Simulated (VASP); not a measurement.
# YP (F-43m) in VASP: a series of runs

Aim: see how the results for YP move with the level of theory and the settings. Levels: LDA, PBE, r2SCAN, HSE06. Tasks: single point.

Everything below comes from runs of VASP 6.6.1. Logs are shortened: lines on timing, memory, paths and dates and some standing lists are left out, and cuts for length are marked.

### Step 1. The cell of the first run

Symmetry: F-43m, No. 216, cubic system. The conventional cell has a = 6.290 Å, b = 6.290 Å, c = 6.290 Å, α = 90.00°, β = 90.00°, γ = 90.00°. Y (site symmetry -43m) has 4 P at 2.72 Å within 3.6 Å. P (site symmetry -43m) has 4 Y at 2.72 Å within 3.6 Å.

### Step 2. Single point, LDA

INCAR

```
  PREC = Accurate
  ENCUT = 500
  EDIFF = 1E-6
  ISMEAR = 0
  SIGMA = 0.01
  LREAL = F
  LASPH = T
  NELM = 120
  ALGO = Normal
  ISIF = 2
  LWAVE = F
  LCHARG = T
  GGA = CA
  LELF = T
  LVHAR = T
  NBANDS = 15
  GGA_COMPAT = F
```

KPOINTS

```
regular mesh
0
Gamma
  4 4 4
```

POSCAR

```
YP
1.0
    0.0000000000      3.1448956240      3.1448956240
    3.1448956240      0.0000000000      3.1448956240
    3.1448956240      3.1448956240      0.0000000000
Y P
1 1
Direct
    0.0000000000      0.0000000000      0.0000000000
    0.2500000000      0.2500000000      0.2500000000
```

Potentials or basis: VASP PAW LDA potentials, release 64 (Y_sv, P).

Started as:

```console
$ cat potpaw_LDA.64/Y_sv/POTCAR potpaw_LDA.64/P/POTCAR > POTCAR
$ mpirun -np 1 vasp_std > vasp.out
```

OUTCAR:

```text
PREC = Accurate
   ENCUT = 500
   EDIFF = 1E-6
   ISMEAR = 0
   LREAL = F
   LASPH = T
   NELM = 120
   ISIF = 2
   GGA = CA

 ion  position               nearest neighbor table
   1  0.000  0.000  0.000-   2 2.72   2 2.72   2 2.72   2 2.72
   2  0.250  0.250  0.250-   1 2.72   1 2.72   1 2.72   1 2.72

  LATTYP: Found a face centered cubic cell.
 ALAT       =     6.2897912480

  Lattice vectors:

 A1 = (   0.0000000000,   3.1448956240,   3.1448956240)
 A2 = (   3.1448956240,   0.0000000000,   3.1448956240)
 A3 = (   3.1448956240,   3.1448956240,   0.0000000000)

Analysis of symmetry for initial positions (statically):
=====================================================================
 Subroutine PRICEL returns:
 Original cell was already a primitive cell.

 Routine SETGRP: Setting up the symmetry group for a
 face centered cubic supercell.

 Subroutine GETGRP returns: Found 24 space group operations
 (whereof 24 operations were pure point group operations)
 out of a pool of 48 trial point group operations.

The static configuration has the point symmetry T_d .

Analysis of symmetry for dynamics (positions and initial velocities):
=====================================================================
 Subroutine PRICEL returns:
 Original cell was already a primitive cell.

 Routine SETGRP: Setting up the symmetry group for a
 face centered cubic supercell.

 Subroutine GETGRP returns: Found 24 space group operations
 (whereof 24 operations were pure point group operations)
 out of a pool of 48 trial point group operations.

The dynamic configuration has the point symmetry T_d .

 Subroutine INISYM returns: Found 24 space group operations
 (whereof 24 operations are pure point group operations),
 and found     1 'primitive' translations

----------------------------------------------------------------------------------------

                                     Primitive cell

  volume of cell :      62.2084

  direct lattice vectors                    reciprocal lattice vectors
     0.000000000  3.144895624  3.144895624    -0.158987788  0.158987788  0.158987788
     3.144895624  0.000000000  3.144895624     0.158987788 -0.158987788  0.158987788
     3.144895624  3.144895624  0.000000000     0.158987788  0.158987788 -0.158987788

  length of vectors
     4.447554044  4.447554044  4.447554044     0.275374927  0.275374927  0.275374927

  position of ions in fractional coordinates (direct lattice)
     0.000000000  0.000000000  0.000000000
     0.250000000  0.250000000  0.250000000

  ion indices of the primitive-cell ions
   primitive index   ion index
                 1           1
                 2           2

----------------------------------------------------------------------------------------

 KPOINTS: regular mesh

Automatic generation of k-mesh.
 Grid dimensions read from file:
 generate k-points for:    4    4    4

 Generating k-lattice:

  Cartesian coordinates                     Fractional coordinates (reciprocal lattice)
    -0.039746947  0.039746947  0.039746947     0.250000000  0.000000000  0.000000000
     0.039746947 -0.039746947  0.039746947     0.000000000  0.250000000  0.000000000
     0.039746947  0.039746947 -0.039746947     0.000000000  0.000000000  0.250000000

  Length of vectors
     0.068843732  0.068843732  0.068843732

  Shift w.r.t. Gamma in fractional coordinates (k-lattice)
     0.000000000  0.000000000  0.000000000

 Subroutine IBZKPT returns following result:
 ===========================================

 Found      8 irreducible k-points:

 Following reciprocal coordinates:
            Coordinates               Weight
  0.000000  0.000000  0.000000      1.000000
  0.250000  0.000000  0.000000      8.000000
  0.500000  0.000000  0.000000      4.000000
  0.250000  0.250000  0.000000      6.000000
  0.500000  0.250000  0.000000     24.000000
 -0.250000  0.250000  0.000000     12.000000
  0.500000  0.500000  0.000000      3.000000
 -0.250000  0.500000  0.250000      6.000000
   k-points           NKPTS =      8   k-points in BZ     NKDIM =      8   number of bands    NBANDS=     15
   number of dos      NEDOS =    301   number of ions     NIONS =      2
   total plane-waves  NPLWV =  32768
   dimension x,y,z NGX =    32 NGY =   32 NGZ =   32
   dimension x,y,z NGXF=    64 NGYF=   64 NGZF=   64
   ions per type =               1   1
   NGX,Y,Z   is equivalent  to a cutoff of  11.96, 11.96, 11.96 a.u.
   NGXF,Y,Z  is equivalent  to a cutoff of  23.92, 23.92, 23.92 a.u.
 SYSTEM =  unknown system
   PREC   = accura    normal or accurate (medium, high low for compatibility)
   ISTART =      0    job   : 0-new  1-cont  2-samecut
   ICHARG =      2    charge: 1-file 2-atom 10-const
   ISPIN  =      1    spin polarized calculation?
   LNONCOLLINEAR =      F non collinear calculations
   LSORBIT =      F    spin-orbit coupling
   LASPH  =      T    aspherical Exc in radial PAW
   ENCUT  =  500.0 eV  36.75 Ry    6.06 a.u.   8.11  8.11  8.11*2*pi/ulx,y,z
   NELM   =    120;   NELMIN=  2; NELMDL= -5     # of ELM steps
   EDIFF  = 0.1E-05   stopping-criterion for ELM
   LREAL  =      F    real-space projection
[... 7 lines left out ...]
   TEBEG  =    0.0;   TEEND  =   0.0 temperature during run
   PSTRESS=    0.0 pullay stress
   NELECT =      16.0000    total number of electrons
   NUPDOWN=      -1.0000    fix difference up-down
   EMIN   =  10.00;   EMAX   =-10.00  energy-range for DOS
   EFERMI =   0.00;   METHOD = LEGACY
   ISMEAR =     0;   SIGMA  =   0.01  broadening in eV -4-tet -1-fermi 0-gaus
   EFERMI_NEDOS =   21; number of points for ismear=-14 and -15
   IALGO  =     38    algorithm
   IMIX   =      4    mixing-type and parameters
     AMIX     =   0.40;   BMIX     =  1.00
     AMIX_MAG =   1.60;   BMIX_MAG =  1.00
  volume/ion in A,a.u.               =      31.10       209.90
  Fermi-wavevector in a.u.,A,eV,Ry     =   1.041115  1.967422 14.747625  1.083920
  Thomas-Fermi vector in A             =   2.175721
   LORBIT       =      0    0 simple, 1 ext, 2 COOP (PROOUT), +10 PAW based schemes
   GGA     = CA    functional components
   LHFCALC =     F    Hartree Fock is set to
   AEXX    =    0.0000 exact exchange contribution
   IVDW    =     0    specifies the selected vdW correction
   LEPSILON=     F    determine dielectric tensor
   LRPA    =     F    only Hartree local field effects (RPA)
 non-spin polarized calculation
 Gauss-broadening in eV      SIGMA  =   0.01
  energy-cutoff  :      500.00
  volume of cell :       62.21
 maximum number of plane-waves:      1604
   NGX = 17   NGY = 17   NGZ = 17

 number of electron      16.0000001 magnetization

 Free energy of the ion-electron system (eV)
  ---------------------------------------------------
  ext. energy  EPLUGINS =         0.00000000
  ---------------------------------------------------
  free energy    TOTEN  =       -14.99992436 eV

  energy without entropy =      -14.99992436  energy(sigma->0) =      -14.99992436

 E-fermi :   1.4303     XC(G=0):  -8.7880

 val. band max:        1.2938465485   @ k =   0.5000   0.5000   0.0000
 cond. band min:       2.7940668548   @ k =   0.5000   0.5000   0.0000
 fundamental gap:      1.5002203062
 Fermi energy:         1.4302530698

 k-point     1 :       0.0000    0.0000    0.0000
  band No.  band energies     occupation
      1     -40.1051      2.00000
      2     -20.2050      2.00000
      3     -20.2050      2.00000
      4     -20.2050      2.00000
      5      -7.2529      2.00000
      6       0.4555      2.00000
      7       0.4555      2.00000
      8       0.4555      2.00000
      9       4.0677      0.00000
     10       4.5555      0.00000
     11       4.5555      0.00000
     12       8.1350      0.00000
     13       8.1350      0.00000
     14       8.1350      0.00000
     15      10.1647      0.00000

 k-point     2 :       0.2500    0.0000    0.0000
  band No.  band energies     occupation
      1     -40.1030      2.00000
      2     -20.2525      2.00000
      3     -20.2115      2.00000
      4     -20.2115      2.00000
      5      -6.9325      2.00000
      6      -0.1911      2.00000
      7       0.6355      2.00000
      8       0.6355      2.00000
      9       4.4111      0.00000
     10       4.4111      0.00000
     11       5.4775      0.00000
     12       6.9220      0.00000
     13       7.9394      0.00000
     14       7.9394      0.00000
     15       8.4898      0.00000

 k-point     3 :       0.5000    0.0000    0.0000
  band No.  band energies     occupation
      1     -40.1008      2.00000
      2     -20.2991      2.00000
      3     -20.2180      2.00000
      4     -20.2180      2.00000
      5      -6.6036      2.00000
      6      -0.4391      2.00000
      7       0.7642      2.00000
      8       0.7642      2.00000
      9       4.7255      0.00000
     10       4.9590      0.00000
     11       4.9590      0.00000
     12       6.4295      0.00000
     13       6.4352      0.00000
     14       6.4352      0.00000
     15      10.3606      0.00000

 k-point     4 :       0.2500    0.2500    0.0000
  band No.  band energies     occupation
      1     -40.1023      2.00000
      2     -20.2533      2.00000
      3     -20.2210      2.00000
      4     -20.2210      2.00000
      5      -6.8249      2.00000
      6      -0.4104      2.00000
      7       0.7987      2.00000
      8       0.7987      2.00000
      9       3.4020      0.00000
     10       5.0408      0.00000
     11       6.2699      0.00000
     12       7.1136      0.00000
     13       7.1136      0.00000
     14       7.1967      0.00000
     15       9.3896      0.00000

 k-point     5 :       0.5000    0.2500    0.0000
  band No.  band energies     occupation
      1     -40.1002      2.00000
      2     -20.2871      2.00000
      3     -20.2402      2.00000
      4     -20.2275      2.00000
      5      -6.4962      2.00000
      6      -0.3862      2.00000
      7       0.6399      2.00000
      8       1.0158      2.00000
      9       3.3870      0.00000
     10       4.7225      0.00000
     11       5.0998      0.00000
     12       6.3964      0.00000
     13       6.9952      0.00000
     14       8.2532      0.00000
     15      10.1412      0.00000

 k-point     6 :      -0.2500    0.2500    0.0000
  band No.  band energies     occupation
      1     -40.1009      2.00000
      2     -20.2757      2.00000
      3     -20.2415      2.00000
      4     -20.2180      2.00000
      5      -6.6057      2.00000
      6      -0.1865      2.00000
      7       0.3864      2.00000
      8       0.8736      2.00000
      9       4.1466      0.00000
     10       4.3355      0.00000
     11       5.0409      0.00000
     12       6.7846      0.00000
     13       7.7267      0.00000
     14       7.8733      0.00000
     15       8.9503      0.00000

 k-point     7 :       0.5000    0.5000    0.0000
  band No.  band energies     occupation
      1     -40.0994      2.00000
      2     -20.3000      2.00000
      3     -20.2369      2.00000
      4     -20.2369      2.00000
      5      -6.3857      2.00000
      6      -0.7744      2.00000
      7       1.2938      2.00000
      8       1.2938      2.00000
      9       2.7941      0.00000
     10       4.6238      0.00000
     11       5.6788      0.00000
     12       5.7232      0.00000
     13       5.7232      0.00000
     14       9.9007      0.00000
     15      10.7805      0.00000

 k-point     8 :      -0.2500    0.5000    0.2500
  band No.  band energies     occupation
      1     -40.0994      2.00000
      2     -20.2828      2.00000
      3     -20.2543      2.00000
      4     -20.2373      2.00000
      5      -6.3879      2.00000
      6       0.0006      2.00000
      7       0.1897      2.00000
      8       1.2613      2.00000
      9       2.8252      0.00000
     10       4.3845      0.00000
     11       5.4106      0.00000
     12       6.0266      0.00000
     13       7.1547      0.00000
     14      10.0959      0.00000
     15      10.2369      0.00000

------------------------ aborting loop because EDIFF is reached ----------------------------------------

  FORCE on cell =-STRESS in cart. coord.  units (eV):
  Direction    XX          YY          ZZ          XY          YZ          ZX
  --------------------------------------------------------------------------------------
  -------------------------------------------------------------------------------------
  Total       -1.2079412     -1.2079412     -1.2079412     -0.0000000      0.0000000      0.0000000
  in kB      -31.1105494    -31.1105494    -31.1105494     -0.0000000      0.0000000      0.0000000
  external PRESSURE =     -31.1105494 kB  Pullay stress =       0.0000000 kB

 VOLUME and BASIS-vectors are now :
 -----------------------------------------------------------------------------
  energy-cutoff  :      500.00
  volume of cell :       62.21
      direct lattice vectors                 reciprocal lattice vectors
     0.000000000  3.144895624  3.144895624    -0.158987788  0.158987788  0.158987788
     3.144895624  0.000000000  3.144895624     0.158987788 -0.158987788  0.158987788
     3.144895624  3.144895624  0.000000000     0.158987788  0.158987788 -0.158987788

 POSITION                                       TOTAL-FORCE (eV/Angst)
 -----------------------------------------------------------------------------------
      0.00000      0.00000      0.00000         0.000000     -0.000000     -0.000000
      1.57245      1.57245      1.57245        -0.000000      0.000000      0.000000
 -----------------------------------------------------------------------------------
    total drift:                                0.000000      0.000000      0.000000

  FREE ENERGIE OF THE ION-ELECTRON SYSTEM (eV)
  ---------------------------------------------------
  free  energy   TOTEN  =       -14.9999243588 eV

  energy  without entropy=      -14.9999243588  energy(sigma->0) =      -14.99992436
```

Wall time 8.8 s (1 thread of AMD EPYC 7R43 (Zen 3), shared host); peak memory 0.13 GiB.

Results:

- Free energy: -14.9999 eV
- Pressure: -3.1 GPa
- Band gap on the k mesh: 1.50 eV

Caveat: the k points lie up to 0.43 Å⁻¹ apart. A k mesh can miss the band edges.

### Step 3. Single point, PBE

INCAR

```
  PREC = Accurate
  ENCUT = 500
  EDIFF = 1E-6
  ISMEAR = 0
  SIGMA = 0.01
  LREAL = False
  LASPH = True
  NELM = 120
  ALGO = Normal
  ISIF = 2
  LWAVE = False
  LCHARG = False
  GGA = PE
  NBANDS = 15
  GGA_COMPAT = False
```

KPOINTS

```
regular mesh
0
Gamma
  6 6 6
```

POSCAR is that of step 2.

Potentials or basis: VASP PAW PBE potentials, release 64 (Y_sv, P).

Started as:

```console
$ cat potpaw_PBE.64/Y_sv/POTCAR potpaw_PBE.64/P/POTCAR > POTCAR
$ mpirun -np 1 vasp_std > vasp.out
```

Run time: 15 s. Hardware: 1 thread of AMD EPYC 7R43 (Zen 3), shared host; peak memory 0.16 GiB.

Results (log left out):

| Property | Result |
| --- | --- |
| Free energy | -14.0407 eV |
| Pressure | 0.0 GPa |
| Band gap on the k mesh | 1.64 eV |

Levels at points of the mesh, in eV from the valence-band top:
| k point | band 5 | band 6 | band 7 | band 8 | band 9 | band 10 | band 11 | band 12 |
| --- | --- | --- | --- | --- | --- | --- | --- | --- |
| (0.00, 0.00, 0.00) | -8.55 | -0.82 | -0.82 | -0.82 | 2.97 | 3.40 | 3.40 | 6.92 |
| (0.50, 0.00, 0.00) | -7.92 | -1.68 | -0.51 | -0.51 | 3.56 | 3.80 | 3.80 | 5.25 |
| (0.50, 0.50, 0.00) | -7.71 | -2.00 | 0.00 | 0.00 | 1.64 | 3.48 | 4.54 | 4.54 |

A k mesh can miss the band edges.

### Step 4. Single point, r2SCAN

POSCAR is that of step 3.

INCAR.step1

```
SYSTEM = YP
PREC = Accurate
ENCUT = 550
ISMEAR = 0
SIGMA = 0.01
LREAL = .False.
LASPH = .True.
NELM = 120
NBANDS = 15
GGA = PE
ALGO = Normal
EDIFF = 1E-5
LWAVE = .True.
LCHARG = .False.
GGA_COMPAT = .False.
```

INCAR.step2

```
SYSTEM = YP
PREC = Accurate
ENCUT = 550
EDIFF = 1E-6
ISMEAR = 0
SIGMA = 0.01
LREAL = .False.
LASPH = .True.
NELM = 120
ALGO = Normal
ISIF = 2
LWAVE = .False.
LCHARG = .False.
METAGGA = R2SCAN
LMIXTAU = .True.
NBANDS = 15
ISTART = 1
GGA_COMPAT = .False.
```

KPOINTS

```
Automatic mesh
0
Gamma
  4 4 4
  0 0 0
```

Started as:

```console
$ cat potpaw_PBE.64/Y_sv/POTCAR potpaw_PBE.64/P/POTCAR > POTCAR
$ cp INCAR.step1 INCAR
$ mpirun -np 1 vasp_std > vasp.out
$ cp INCAR.step2 INCAR
$ mpirun -np 1 vasp_std > vasp.out
```

It took 66 s on 1 thread of AMD EPYC 7R43 (Zen 3), shared host; peak memory 0.2 GiB.

The run converged. Its results:

- Free energy: -31.8981 eV
- Pressure: -0.1 GPa
- Band gap on the k mesh: 1.94 eV

Levels at points of the mesh, in eV from the valence-band top:
```
           k point  band 5  band 6  band 7  band 8  band 9  band 10  band 11  band 12
(0.00, 0.00, 0.00)   -8.89   -0.81   -0.81   -0.81    3.50     3.85     3.85     7.42
(0.50, 0.00, 0.00)   -8.25   -1.67   -0.49   -0.49    4.00     4.27     4.27     5.67
(0.50, 0.50, 0.00)   -8.04   -1.99    0.00    0.00    1.94     3.97     4.99     4.99
```

Caveat: the k points lie up to 0.43 Å⁻¹ apart; the PAW data sets were made with another functional, which shifts forces and pressure a little. A k mesh can miss the band edges.

### Step 5. Single point, HSE06

POSCAR is that of step 4.

INCAR.step1

```
SYSTEM = YP
ALGO     = Normal         ! electronic algorithm
EDIFF    = 1E-5           ! SCF threshold, eV
ENCUT    = 400            ! plane-wave cutoff, eV
GGA      = PE             ! functional
GGA_COMPAT= .False.      
ISIF     = 2              ! what is computed and relaxed
ISMEAR   = 0              ! smearing method
LASPH    = .True.         ! aspherical terms in the spheres
LCHARG   = .False.        ! write CHGCAR
LREAL    = .False.        ! projectors in reciprocal space
LWAVE    = .True.         ! write WAVECAR
NBANDS   = 15             ! bands
NELM     = 120            ! most SCF steps
PREC     = Accurate       ! precision mode
SIGMA    = 0.01           ! smearing width, eV
```

INCAR.step2

```
SYSTEM = YP
ALGO     = Normal         ! electronic algorithm
EDIFF    = 1E-6           ! SCF threshold, eV
ENCUT    = 400            ! plane-wave cutoff, eV
GGA      = PE             ! functional
GGA_COMPAT= .False.      
HFSCREEN = 0.2079         ! screening, 1/A
ISIF     = 2              ! what is computed and relaxed
ISMEAR   = 0              ! smearing method
ISTART   = 1            
LASPH    = .True.         ! aspherical terms in the spheres
LCHARG   = .False.        ! write CHGCAR
LHFCALC  = .True.         ! exact exchange
LREAL    = .False.        ! projectors in reciprocal space
LWAVE    = .False.        ! write WAVECAR
NBANDS   = 15             ! bands
NELM     = 120            ! most SCF steps
PREC     = Accurate       ! precision mode
PRECFOCK = Normal       
SIGMA    = 0.01           ! smearing width, eV
```

KPOINTS

```
k-points
0
Gamma
  4 4 4
  0 0 0
```

Started as:

```console
$ cat potpaw_PBE.64/Y_sv/POTCAR potpaw_PBE.64/P/POTCAR > POTCAR
$ cp INCAR.step1 INCAR
$ mpirun -np 1 vasp_std > vasp.out
$ cp INCAR.step2 INCAR
$ mpirun -np 1 vasp_std > vasp.out
```

Run time: 5.3 min. Hardware: 1 thread of AMD EPYC 7R43 (Zen 3), shared host; peak memory 0.25 GiB.

It converged, with:

```yaml
Free_energy: -16.2763 eV
Pressure: -0.4 GPa
Band_gap_on_the_k_mesh: 2.37 eV
```

Levels at points of the mesh, in eV from the valence-band top:
```
           k point  band 6  band 7  band 8  band 9  band 10  band 11
(0.00, 0.00, 0.00)   -0.83   -0.83   -0.83    3.75     4.48     4.48
(0.50, 0.00, 0.00)   -1.84   -0.48   -0.48    4.52     4.87     4.87
(0.50, 0.50, 0.00)   -2.15    0.00    0.00    2.37     4.43     5.63
```

Caveat: the k points lie up to 0.43 Å⁻¹ apart; the PAW data sets were made with another functional, which shifts forces and pressure a little.

### Step 6. The runs side by side

```tsv
level	potentials or basis	k mesh	cutoff (eV)	grid for exact exchange (PRECFOCK)	share of exact exchange	screening parameter	gap on the mesh (eV)	pressure (GPa)
LDA	VASP PAW LDA potentials, release 64 (Y_sv, P)	4 × 4 × 4	500	-	-	-	1.50	-3.1
PBE	VASP PAW PBE potentials, release 64 (Y_sv, P)	6 × 6 × 6	500	-	-	-	1.64	0.0
r2SCAN	VASP PAW PBE potentials, release 64 (Y_sv, P)	4 × 4 × 4	550	-	-	-	1.94	-0.1
HSE06	VASP PAW PBE potentials, release 64 (Y_sv, P)	4 × 4 × 4	400	Normal	0.25	0.2079 1/Å	2.37	-0.4
```

Alike in all rows: task single point; no spin polarisation; cell as given; smearing gaussian 0.01 eV.

Caveats: some runs use coarse meshes; the PAW data sets were made with another functional, which shifts forces and pressure a little (at least some runs).

Total energies depend on the potentials used, so only differences within one code and one set of settings carry meaning.
